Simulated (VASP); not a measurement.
# CaSb2: structure and properties in VASP, part 4 of 6

How well does rev-vdW-DF2 reproduce what experiment finds for CaSb2? The cell is relaxed first, and properties follow on it. The start is a computed cell from the Materials Project.

VASP 6.6.1, plane waves and PAW; the level of theory is named at each step.

Still holding for the runs below: The k-mesh is coarse for a metal.

So far. Step 5 (Bands along the symmetry lines (rev-vdW-DF2)): There is no gap at this level. Step 6 (Total and projected DOS (rev-vdW-DF2)): The finer mesh and the other smearing move the Fermi level by -0.01 eV from the 5×5×3 run, a small shift, which tests the Fermi level alone. Of the states within 0.3 eV of the Fermi level, the largest shares in the PAW spheres are Sb p 29 % and Ca d 8 %. The rest lies in smaller channels or between the spheres.

**7. Zone-centre phonons (rev-vdW-DF2)**

Level of this step: rev-vdW-DF2; plane waves and PAW (Ca_sv, Sb) (VASP).

Zone-centre modes test whether the atoms sit at a minimum within this cell. IBRION = 6 takes the force constants from differences of forces between displaced cells, so the forces must be tight.

File INCAR:

```
SYSTEM = CaSb2
PREC = Accurate
ENCUT = 400
EDIFF = 1E-08
NELM = 100
ISMEAR = 1
SIGMA = 0.2
LREAL = .FALSE.
ALGO = Normal
GGA = MK
AGGAC = 0
LUSE_VDW = .TRUE.
PARAM1 = 0.1234
PARAM2 = 0.711357
ZAB_VDW = -1.8867
LASPH = .TRUE.
NBANDS = 26
LORBIT = 11
LWAVE = .FALSE.
LCHARG = .FALSE.
KPAR = 4
IBRION = 6
NFREE = 2
POTIM = 0.015
ISIF = 2
NSW = 1
```

File POSCAR:

```
CaSb2
1.0
    4.6133572544      0.0000000000     -0.0372027754
    0.0000000000      4.3505645166      0.0000000000
   -2.0632943175      0.0000000000      8.4712072377
Ca Sb
2 4
Direct
    0.4132581251      0.2500000000      0.2961817888
    0.5867418749      0.7500000000      0.7038182112
    0.7904648629      0.2500000000      0.0189481984
    0.2095351371      0.7500000000      0.9810518016
    0.0497974111      0.2500000000      0.6232891444
    0.9502025889      0.7500000000      0.3767108556
```

File KPOINTS:

```
Automatic mesh
0
Gamma
7 7 4
0 0 0
```

PAW data sets: Ca_sv and Sb (PBE family, release 64).

Run with:

```
$ mpirun -np 4 vasp_std
```

What it wrote:

```text
[... set-up lines as in an earlier step ...]
 entering main loop
       N       E                     dE             d eps       ncg     rms          rms(c)
DAV:   1     0.272451992512E+03    0.27245E+03   -0.14925E+04  3176   0.109E+03
DAV:   2     0.734295294461E+01   -0.26511E+03   -0.26157E+03  3474   0.302E+02
DAV:   3    -0.122398780928E+02   -0.19583E+02   -0.19343E+02  5174   0.660E+01
DAV:   4    -0.134469024590E+02   -0.12070E+01   -0.12027E+01  4880   0.145E+01
DAV:   5    -0.135042989891E+02   -0.57397E-01   -0.57385E-01  4818   0.262E+00    0.621E+00
DAV:   6    -0.133675338259E+02    0.13677E+00   -0.31714E-01  4206   0.303E+00    0.383E+00
DAV:   7    -0.133532750584E+02    0.14259E-01   -0.20195E-01  4256   0.277E+00    0.518E-01
DAV:   8    -0.133499346182E+02    0.33404E-02   -0.24883E-02  3988   0.924E-01    0.173E-01
DAV:   9    -0.133500537669E+02   -0.11915E-03   -0.36262E-03  4976   0.302E-01    0.571E-02
DAV:  10    -0.133501051318E+02   -0.51365E-04   -0.26990E-04  4798   0.954E-02    0.327E-02
DAV:  11    -0.133501469152E+02   -0.41783E-04   -0.78341E-05  3760   0.581E-02    0.830E-03
DAV:  12    -0.133501469468E+02   -0.31574E-07   -0.67484E-06  5134   0.140E-02    0.306E-03
DAV:  13    -0.133501470648E+02   -0.11802E-06   -0.12447E-06  3952   0.664E-03    0.961E-04
DAV:  14    -0.133501470536E+02    0.11278E-07   -0.12559E-07  4160   0.230E-03    0.275E-04
DAV:  15    -0.133501470513E+02    0.22815E-08   -0.13248E-08  2832   0.611E-04
   1 F= -.13350147E+02 E0= -.13348227E+02  d E =-.576092E-02
 Found     9 degrees of freedom:
 Finite differences POTIM= 0.01500 DOF=   9
 bond charge predicted
       N       E                     dE             d eps       ncg     rms          rms(c)
DAV:   1    -0.133480949118E+02    0.20521E-02   -0.73180E-01  3124   0.573E+00    0.256E-01
DAV:   2    -0.133496939553E+02   -0.15990E-02   -0.24390E-02  3894   0.104E+00    0.106E-01
DAV:   3    -0.133496731267E+02    0.20829E-04   -0.70009E-04  4878   0.137E-01    0.433E-02
DAV:   4    -0.133496665160E+02    0.66108E-05   -0.43723E-05  4382   0.331E-02    0.738E-03
DAV:   5    -0.133496668503E+02   -0.33438E-06   -0.36201E-06  4244   0.130E-02    0.206E-03
DAV:   6    -0.133496668528E+02   -0.25002E-08   -0.85887E-07  4518   0.337E-03    0.994E-04
DAV:   7    -0.133496668663E+02   -0.13461E-07   -0.59365E-08  3888   0.178E-03    0.310E-04
DAV:   8    -0.133496668702E+02   -0.39336E-08   -0.60340E-09  2210   0.496E-04
   2 F= -.13349667E+02 E0= -.13347751E+02  d E =-.574781E-02
[... from here on, the cycles between the ionic steps are left out ...]
   3 F= -.13349662E+02 E0= -.13347737E+02  d E =-.577395E-02
   4 F= -.13349844E+02 E0= -.13347924E+02  d E =-.575809E-02
   5 F= -.13349844E+02 E0= -.13347924E+02  d E =-.575809E-02
   6 F= -.13349470E+02 E0= -.13347635E+02  d E =-.550504E-02
   7 F= -.13350162E+02 E0= -.13348157E+02  d E =-.601251E-02
   8 F= -.13348142E+02 E0= -.13346398E+02  d E =-.523015E-02
   9 F= -.13351562E+02 E0= -.13349524E+02  d E =-.611384E-02
  10 F= -.13349880E+02 E0= -.13347973E+02  d E =-.572313E-02
  11 F= -.13349880E+02 E0= -.13347973E+02  d E =-.572308E-02
  12 F= -.13348978E+02 E0= -.13347235E+02  d E =-.523118E-02
  13 F= -.13350641E+02 E0= -.13348550E+02  d E =-.627141E-02
  14 F= -.13349801E+02 E0= -.13347912E+02  d E =-.566640E-02
  15 F= -.13349674E+02 E0= -.13347713E+02  d E =-.588278E-02
  16 F= -.13349681E+02 E0= -.13347765E+02  d E =-.574835E-02
  17 F= -.13349681E+02 E0= -.13347765E+02  d E =-.574830E-02
  18 F= -.13349925E+02 E0= -.13347956E+02  d E =-.590739E-02
 Finite differences progress:
  Degree of freedom:   9/  9
  Displacement:        1/  2
  Total:              17/ 18
 bond charge predicted
       N       E                     dE             d eps       ncg     rms          rms(c)
DAV:   1    -0.133485549541E+02    0.13702E-02   -0.25831E-01  3128   0.182E+00    0.121E-01
DAV:   2    -0.133493890431E+02   -0.83409E-03   -0.10876E-02  3948   0.388E-01    0.371E-02
DAV:   3    -0.133493806475E+02    0.83957E-05   -0.33177E-04  4544   0.112E-01    0.254E-02
DAV:   4    -0.133493781878E+02    0.24597E-05   -0.36964E-05  4496   0.290E-02    0.122E-02
DAV:   5    -0.133493788920E+02   -0.70420E-06   -0.78583E-06  4064   0.134E-02    0.339E-03
DAV:   6    -0.133493791655E+02   -0.27355E-06   -0.91234E-07  4620   0.461E-03    0.149E-03
DAV:   7    -0.133493791884E+02   -0.22856E-07   -0.12262E-07  4000   0.162E-03    0.408E-04
DAV:   8    -0.133493792029E+02   -0.14481E-07   -0.10443E-08  2478   0.596E-04    0.127E-04
DAV:   9    -0.133493792032E+02   -0.34242E-09   -0.17015E-09  2076   0.265E-04
  19 F= -.13349379E+02 E0= -.13347507E+02  d E =-.561806E-02
 Finite differences progress:
  Degree of freedom:   9/  9
  Displacement:        2/  2
  Total:              18/ 18
```

Elapsed: 14 min, on 4 MPI ranks of Intel Xeon 6975P-C (Granite Rapids), shared host; peak memory 2.8 GiB; 55 min of CPU time.

From OUTCAR (step 7):

```text
   k-points           NKPTS =     60   k-points in BZ     NKDIM =     60   number of bands    NBANDS=     26

   NELECT =      40.0000    total number of electrons

 E-fermi :   6.4049

 k-point     1 :       0.0000    0.0000    0.0000
  band No.  band energies     occupation
    ...
     15       3.4495      2.00000
     16       4.1162      2.00000
     17       4.1460      2.00000
     18       4.1684      2.00000
     19       5.7763      2.00008
     20       6.6978     -0.05839
     21       6.9481     -0.00084
     22       7.2877     -0.00000
     23       7.7645     -0.00000
     24       7.8523     -0.00000
    ...

Total vdW correction in eV:      7.5945346

  Total        0.1714268     -0.1429695     -0.0051268      0.0000000      0.0000000     -0.0334004
  in kB        1.6185841     -1.3498944     -0.0484065      0.0000000      0.0000000     -0.3153614
  external PRESSURE =       0.0734277 kB  Pullay stress =       0.0000000 kB

 POSITION                                       TOTAL-FORCE (eV/Angst)
 -----------------------------------------------------------------------------------
      1.29540      1.08764      2.49364        -0.000676      0.000000     -0.035055
      1.25467      3.26292      5.94036        -0.000021      0.000000      0.028770
      3.60760      1.08764      0.13111        -0.111045      0.000000     -0.061177
     -1.05754      3.26292      8.30290         0.111310      0.000000      0.052183
     -1.05630      1.08764      5.26316         0.005035      0.000000      0.085025
      3.60636      3.26292      3.15585        -0.004603      0.000000     -0.069746
 -----------------------------------------------------------------------------------
    total drift:                                0.000020     -0.000000      0.000011

  FREE ENERGIE OF THE ION-ELECTRON SYSTEM (eV)
  ---------------------------------------------------
  free  energy   TOTEN  =       -13.3493792032 eV

  energy  without entropy=      -13.3437611409  energy(sigma->0) =      -13.34750652

Total vdW correction in eV:      7.5945344

 Eigenvectors and eigenvalues of the dynamical matrix
 ----------------------------------------------------

   1 f  =    5.689991 THz    35.751268 2PiTHz  189.797673 cm-1    23.531902 meV
             X         Y         Z           dx          dy          dz
      1.295397  1.087641  2.493643    -0.634153   -0.000000   -0.073990
      1.254666  3.262923  5.940361    -0.634153    0.000000   -0.073990
      3.607601  1.087641  0.131107     0.070639    0.000000    0.036533
     -1.057538  3.262923  8.302898     0.070639   -0.000000    0.036533
     -1.056296  1.087641  5.278159     0.293282   -0.000000    0.005985
      3.606359  3.262923  3.155846     0.293282    0.000000    0.005985

   2 f  =    5.631993 THz    35.386857 2PiTHz  187.863073 cm-1    23.292042 meV
             X         Y         Z           dx          dy          dz
      1.295397  1.087641  2.493643    -0.627662    0.000000   -0.123779
      1.254666  3.262923  5.940361     0.627662   -0.000000    0.123779
      3.607601  1.087641  0.131107     0.107628    0.000000    0.004090
     -1.057538  3.262923  8.302898    -0.107628   -0.000000   -0.004090
     -1.056296  1.087641  5.278159    -0.277881    0.000000    0.043597
      3.606359  3.262923  3.155846     0.277881   -0.000000   -0.043597

   3 f  =    4.861476 THz    30.545554 2PiTHz  162.161379 cm-1    20.105440 meV
             X         Y         Z           dx          dy          dz
      1.295397  1.087641  2.493643    -0.118435   -0.000000    0.605649
      1.254666  3.262923  5.940361     0.118435   -0.000000   -0.605649
      3.607601  1.087641  0.131107    -0.103943    0.000000   -0.044893
     -1.057538  3.262923  8.302898     0.103943   -0.000000    0.044893
     -1.056296  1.087641  5.278159    -0.092257    0.000000   -0.312781
      3.606359  3.262923  3.155846     0.092257    0.000000    0.312781

[...]
-1.057538  3.262923  8.302898    -0.046800   -0.000000   -0.092033
     -1.056296  1.087641  5.278159     0.034290   -0.000000   -0.629434
      3.606359  3.262923  3.155846    -0.034290    0.000000    0.629434

   8 f  =    3.259812 THz    20.482004 2PiTHz  108.735630 cm-1    13.481494 meV
             X         Y         Z           dx          dy          dz
      1.295397  1.087641  2.493643     0.012778   -0.000000    0.056451
      1.254666  3.262923  5.940361    -0.012778    0.000000   -0.056451
      3.607601  1.087641  0.131107     0.525382    0.000000   -0.447327
     -1.057538  3.262923  8.302898    -0.525382   -0.000000    0.447327
     -1.056296  1.087641  5.278159     0.135690    0.000000   -0.045944
      3.606359  3.262923  3.155846    -0.135690   -0.000000    0.045944

   9 f  =    3.020594 THz    18.978954 2PiTHz  100.756182 cm-1    12.492169 meV
             X         Y         Z           dx          dy          dz
      1.295397  1.087641  2.493643    -0.000000   -0.152629   -0.000000
      1.254666  3.262923  5.940361    -0.000000    0.152629    0.000000
      3.607601  1.087641  0.131107    -0.000000   -0.640777   -0.000000
     -1.057538  3.262923  8.302898    -0.000000    0.640777   -0.000000
     -1.056296  1.087641  5.278159     0.000000    0.257117    0.000000
      3.606359  3.262923  3.155846     0.000000   -0.257117    0.000000

  10 f  =    2.473731 THz    15.542911 2PiTHz   82.514788 cm-1    10.230525 meV
             X         Y         Z           dx          dy          dz
      1.295397  1.087641  2.493643    -0.000000   -0.367120   -0.000000
      1.254666  3.262923  5.940361     0.000000    0.367120   -0.000000
      3.607601  1.087641  0.131107     0.000000    0.298333    0.000000
     -1.057538  3.262923  8.302898     0.000000   -0.298333   -0.000000
     -1.056296  1.087641  5.278159     0.000000    0.525566    0.000000
      3.606359  3.262923  3.155846    -0.000000   -0.525566    0.000000

  11 f  =    2.083713 THz    13.092354 2PiTHz   69.505178 cm-1     8.617540 meV
             X         Y         Z           dx          dy          dz
      1.295397  1.087641  2.493643     0.126328   -0.000000   -0.141982
      1.254666  3.262923  5.940361    -0.126328    0.000000    0.141982
      3.607601  1.087641  0.131107    -0.313143    0.000000   -0.486023
     -1.057538  3.262923  8.302898     0.313143   -0.000000    0.486023
     -1.056296  1.087641  5.278159    -0.357366    0.000000   -0.043531
      3.606359  3.262923  3.155846     0.357366   -0.000000    0.043531

  12 f  =    1.880698 THz    11.816774 2PiTHz   62.733331 cm-1     7.777938 meV
             X         Y         Z           dx          dy          dz
      1.295397  1.087641  2.493643     0.036298    0.000000   -0.198393
      1.254666  3.262923  5.940361     0.036298   -0.000000   -0.198393
      3.607601  1.087641  0.131107    -0.116695   -0.000000   -0.407003
     -1.057538  3.262923  8.302898    -0.116695    0.000000   -0.407003
     -1.056296  1.087641  5.278159     0.096623   -0.000000    0.520305
      3.606359  3.262923  3.155846     0.096623    0.000000    0.520305

  13 f  =    1.850552 THz    11.627364 2PiTHz   61.727786 cm-1     7.653267 meV
             X         Y         Z           dx          dy          dz
      1.295397  1.087641  2.493643    -0.146967    0.000000   -0.006887
      1.254666  3.262923  5.940361    -0.146967   -0.000000   -0.006887
      3.607601  1.087641  0.131107     0.515454   -0.000000   -0.112035
     -1.057538  3.262923  8.302898     0.515454    0.000000   -0.112035
     -1.056296  1.087641  5.278159    -0.432078   -0.000000    0.115834
      3.606359  3.262923  3.155846    -0.432078    0.000000    0.115834
    [... 42 further lines ...]
     -1.057538  3.262923  8.302898     0.000000   -0.465283   -0.000000
     -1.056296  1.087641  5.278159     0.000000   -0.462070   -0.000000
      3.606359  3.262923  3.155846     0.000000   -0.462070   -0.000000

 ELASTIC MODULI CONTR FROM IONIC RELAXATION (kBar)
 Direction    XX          YY          ZZ          XY          YZ          ZX
 --------------------------------------------------------------------------------
 XX         -79.9270    -99.5399    -92.2792      0.0000     -0.0000     -6.9186
 YY         -99.5399   -243.1117   -181.8047     -0.0000     -0.0000    -15.9496
 ZZ         -92.2792   -181.8047   -262.1504      0.0000     -0.0000     -7.7073
 XY           0.0000     -0.0000      0.0000     -1.4520     -3.3166      0.0000
 YZ          -0.0000     -0.0000     -0.0000     -3.3166    -48.3102      0.0000
 ZX          -6.9186    -15.9496     -7.7073      0.0000      0.0000    -52.0307
 --------------------------------------------------------------------------------

[... 7 parts as in an earlier step ...]

[... 9 further parts left out ...]
```

CONTCAR:

```
CaSb2
   1.00000000000000
     4.6133572544000003    0.0000000000000000   -0.0372027754000000
     0.0000000000000000    4.3505645166000004    0.0000000000000000
    -2.0632943175000000    0.0000000000000000    8.4712072376999998
  Ca              Sb
     2     4
Direct
     0.4132581251000005    0.2500000000000000    0.2961817887999985
     0.5867418748999995    0.7500000000000000    0.7038182112000015
     0.7904648629000022    0.2500000000000000    0.0189481983999968
     0.2095351370999978    0.7500000000000000    0.9810518016000032
     0.0490039166293200    0.2500000000000000    0.6215149556952652
     0.9502025888999981    0.7500000000000000    0.3767108556000025
```

The last energy, forces, stress and levels in OUTCAR belong to the last displaced cell, not to the cell of POSCAR.

This step gave:

```yaml
bands: 26
irreducible_k_points: 60
pressure_of_the_cell: -0.03558 GPa
largest_force_of_the_cell: 0.1266 eV/Å
```

The modes at Γ (shares of kinetic energy by element, %):

| mode | frequency (cm⁻¹) | symmetry | Ca % | Sb % |
| --- | --- | --- | --- | --- |
| 1 | -0.2 | acoustic | 14 | 86 |
| 2 | -0.1 | acoustic | 14 | 86 |
| 3 | -0.1 | acoustic | 14 | 86 |
| 4 | 38.6 | Ag | 16 | 84 |
| 5 | 42.1 | Au | 8 | 92 |
| 6 | 61.7 | Bu | 4 | 96 |
| 7 | 62.7 | Bu | 8 | 92 |
| 8 | 69.5 | Ag | 7 | 93 |
| 9 | 82.5 | Bg | 27 | 73 |
| 10 | 100.8 | Bg | 5 | 95 |
| 11 | 108.7 | Ag | 1 | 99 |
| 12 | 123.2 | Ag | 18 | 82 |
| 13 | 143.5 | Bu | 78 | 22 |
| 14 | 147.3 | Au | 78 | 22 |
| 15 | 158.9 | Bg | 68 | 32 |
| 16 | 162.2 | Ag | 76 | 24 |
| 17 | 187.9 | Ag | 82 | 18 |
| 18 | 189.8 | Bu | 82 | 18 |

Displacements in mode 4 (38.6 cm⁻¹), the largest set to 1:
```
Ca1 -0.93  0.00 -0.17
Ca2  0.93  0.00  0.17
Sb3 -0.62  0.00 -0.45
Sb4  0.62  0.00  0.45
Sb5  1.00  0.00 -0.02
Sb6 -1.00  0.00  0.02
```

Displacements in mode 16 (162.2 cm⁻¹), the largest set to 1:
```
Ca1 -0.20  0.00  1.00
Ca2  0.20  0.00 -1.00
Sb3 -0.10  0.00 -0.04
Sb4  0.10  0.00  0.04
Sb5 -0.09  0.00 -0.30
Sb6  0.09  0.00  0.30
```

The three acoustic modes lie within 0.2 cm⁻¹ of zero, and all others are real. By the characters of their eigenvectors the optical modes sort into (cm⁻¹) Raman active: Ag 39, Ag 70, Bg 83, Bg 101, Ag 109, Ag 123, Bg 159, Ag 162, Ag 188; infrared active: Au 42, Bu 62, Bu 63, Bu 144, Au 147, Bu 190. With a centre of inversion no mode is active in both.

(Part 4 of 6 ends here.)

[Lines on the potential files, build, host, timing and source positions are cut from VASP's logs without a mark.]

[Logs are printed without paths, hosts, clocks, repeated set-up lines and the standing remarks that a program may print on its own settings, such as how far it seeks lower states.]

[Hosts, paths, dates, database ids (printed as entryN), source tags and the programs' standing remarks are cut or masked in the printed files.]

[A measured line is paired with the nearest computed mode of its activity, which favours agreement.]

[In band tables of VASP the shares of atoms and orbitals are scaled to a sum of 1 inside the atoms' spheres.]
